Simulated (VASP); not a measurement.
Computed with PBE GGA with D3 dispersion (Becke-Johnson damping), VASP's PBE PAW potentials (set 64) (plane waves; VASP). For the first row: Numerical set-up: 520 eV cut-off, 7×7×7 Γ-centred mesh, Gaussian smearing of 0.050 eV, potentials Sr_sv Te.

```
system            energy (eV/atom)
----------------  ----------------
SrTe (rock salt)           -4.4704
Sr (fcc)                   -1.8442
Te (trig)                  -3.5781
```

The references are the elements' solids at the same level; no temperature or zero-point terms are added.  Spin-orbit coupling is left out.

### Question
What is the formation energy per atom of SrTe?

### Answer
The references average (1×(-1.8442) + 1×(-3.5781))/2 = -2.7111 eV, so the formation energy is -4.4704 − (-2.7111) = -1.759 eV/atom.
